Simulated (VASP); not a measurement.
All values below come from PBEsol GGA, VASP's PBE PAW potentials (set 64) (plane waves; VASP).

A VASP calculation is set up with these files.

**KPOINTS**
```
Automatic mesh
0
Gamma
12 12 1
0 0 0
```

**POSCAR**
```
MoSe2 monolayer
1.0
  3.2715233991   0.0000000000   0.0000000000
 -1.6357616995   2.8332227871   0.0000000000
  0.0000000000   0.0000000000  19.6266916324
Mo Se
1 2
Cartesian
  1.6357633353   0.9444066513   9.8133458162
 -0.0000016357   1.8888161358  11.5064031165
 -0.0000016357   1.8888161358   8.1202885159
```

### INCAR
```
! general
SYSTEM  = MoSe2 monolayer
PREC    = Normal
ENCUT   = 400
LREAL   = .False.
LASPH   = .True.

! electronic loop
EDIFF   = 1E-5
NELM    = 100
NELMIN  = 4
ALGO    = Normal
LMAXMIX = 4

! smearing
ISMEAR  = 0
SIGMA   = 0.05

! functional
GGA     = PS

! ions
IBRION  = 2
NSW     = 50
ISIF    = 4
EDIFFG  = -0.03

! output
LWAVE   = .True.
LCHARG  = .False.
```

POTCAR, in this order: Mo_sv Se (PBE.64 set). Program: vasp_std.

Task: What does the run give for the energy per atom (σ→0), band gap (on the k-mesh)?

Result: 
The energy per atom (σ→0) is -7.196 eV/atom and the band gap (on the k-mesh) is 1.58 eV.

### OSZICAR
```
...
DAV:   6    -0.215886074268E+02    0.53497E-04   -0.62774E-05   806   0.392E-02    0.124E-02
DAV:   7    -0.215885925329E+02    0.14894E-04   -0.28588E-05   692   0.221E-02    0.600E-03
DAV:   8    -0.215886170426E+02   -0.24510E-04   -0.76975E-06   371   0.131E-02    0.369E-03
DAV:   9    -0.215886541556E+02   -0.37113E-04   -0.73843E-06   513   0.948E-03    0.199E-03
DAV:  10    -0.215886727248E+02   -0.18569E-04   -0.11783E-06   435   0.565E-03    0.128E-03
DAV:  11    -0.215886858662E+02   -0.13141E-04   -0.10386E-06   508   0.378E-03    0.558E-04
DAV:  12    -0.215886891898E+02   -0.33236E-05   -0.30178E-07   397   0.182E-03
   6 F= -.21588689E+02 E0= -.21588689E+02  d E =-.188080E-02
```

The cell is a sheet with vacuum, built from MoSe2 (2H layered).
